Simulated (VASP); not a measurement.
These are PBE GGA with D3 dispersion (Becke-Johnson damping), VASP's PBE PAW potentials (set 64) (plane waves; VASP) values and carry that method's errors.

The input files of a VASP run:

**POSCAR**
```
K2S
1
    0.0000000000     3.6664002565     3.6664002565
    3.6664002565     0.0000000000     3.6664002565
    3.6664002565     3.6664002565     0.0000000000
K S
2 1
Direct
  0.2500000000   0.2500000000   0.2500000000
  0.7500000000   0.7500000000   0.7500000000
  0.0000000000   0.0000000000   0.0000000000
```

**INCAR**
```
# general
SYSTEM=K2S
PREC  =Accurate
ENCUT =520   # plane-wave cut-off (eV)
LREAL =.False.   # projection in real space or not
LASPH =.True.   # aspherical one-centre terms
ICHARG=11   # fixed density

# electronic loop
EDIFF =1E-7   # SCF stop (eV)
NELM  =100   # most electronic steps
ALGO  =Normal

# smearing
ISMEAR=0
SIGMA =0.05   # width (eV)

# functional
GGA   =PE   # PBE
IVDW  =12

# output
LWAVE =.False.
LCHARG=.False.
LORBIT=11
```

### KPOINTS
```
k-points along high-symmetry lines
15
Line-mode
Reciprocal
  0.000000   0.000000   0.000000 ! GAMMA
  0.500000   0.000000   0.500000 ! X

  0.500000   0.000000   0.500000 ! X
  0.625000   0.250000   0.625000 ! U

  0.375000   0.375000   0.750000 ! K
  0.000000   0.000000   0.000000 ! GAMMA

  0.000000   0.000000   0.000000 ! GAMMA
  0.500000   0.500000   0.500000 ! L

  0.500000   0.500000   0.500000 ! L
  0.500000   0.250000   0.750000 ! W

  0.500000   0.250000   0.750000 ! W
  0.500000   0.000000   0.500000 ! X
```

POTCAR, in this order: K_sv S (PBE.64 set). Program: vasp_std. Read from the step before: CHGCAR.

The resulting files:

File OSZICAR:
```
       N       E                     dE             d eps       ncg     rms          rms(c)
DAV:   1     0.155198442295E+03    0.15520E+03   -0.11285E+04  2880   0.130E+03
DAV:   2     0.502952013330E+01   -0.15017E+03   -0.14837E+03  2928   0.347E+02
DAV:   3    -0.893615443116E+01   -0.13966E+02   -0.13829E+02  5376   0.802E+01
DAV:   4    -0.933161144580E+01   -0.39546E+00   -0.39536E+00  4080   0.125E+01
DAV:   5    -0.934787557826E+01   -0.16264E-01   -0.16264E-01  4840   0.160E+00
DAV:   6    -0.934800417703E+01   -0.12860E-03   -0.12860E-03  4144   0.182E-01
DAV:   7    -0.934800772178E+01   -0.35448E-05   -0.35447E-05  5048   0.219E-02
DAV:   8    -0.934800777970E+01   -0.57920E-07   -0.57899E-07  4424   0.335E-03
   1 F= -.10009826E+02 E0= -.10009826E+02  d E =-.233794E-14
```

OUTCAR:
```
 val. band max:       -0.2463797627   @ k =   0.5000   0.0000   0.5000

 cond. band min:       2.2088058459   @ k =   0.0000   0.0000   0.0000



 k-point     1 :       0.0000    0.0000    0.0000
  band No.  band energies     occupation
      1     -29.4126      2.00000
      2     -29.3202      2.00000
      3     -13.0162      2.00000
      4     -13.0162      2.00000
      5     -13.0162      2.00000
      6     -12.7589      2.00000
      7     -12.7589      2.00000
      8     -12.7589      2.00000
      9      -9.8861      2.00000
     10      -0.4695      2.00000
     11      -0.4695      2.00000
     12      -0.4695      2.00000
     13       2.2088      0.00000
     14       5.2229      0.00000
     15       5.2229      0.00000
     16       7.3277      0.00000

 k-point     2 :       0.0357    0.0000    0.0357
  band No.  band energies     occupation
      1     -29.4122      2.00000
      2     -29.3205      2.00000
      3     -13.0171      2.00000
      4     -13.0171      2.00000
      5     -13.0122      2.00000
      6     -12.7657      2.00000
      7     -12.7584      2.00000
      8     -12.7584      2.00000
      9      -9.8820      2.00000
     10      -0.4849      2.00000
     11      -0.4665      2.00000
     12      -0.4665      2.00000
     13       2.2480      0.00000
     14       5.2173      0.00000
     15       5.2332      0.00000
     16       7.3218      0.00000

 k-point     3 :       0.0714    0.0000    0.0714
  band No.  band energies     occupation
      1     -29.4110      2.00000
      2     -29.3216      2.00000
      3     -13.0197      2.00000
      4     -13.0197      2.00000
      5     -13.0004      2.00000
      6     -12.7857      2.00000
      7     -12.7568      2.00000
      8     -12.7568      2.00000
      9      -9.8700      2.00000
     10      -0.5276      2.00000
     11      -0.4578      2.00000
     12      -0.4578      2.00000
     13       2.3616      0.00000
     14       5.1966      0.00000
...
```

The density is held fixed in this step, so its total energy and stress have no physical meaning.

The compound is K2S in the antifluorite structure. It was relaxed first.
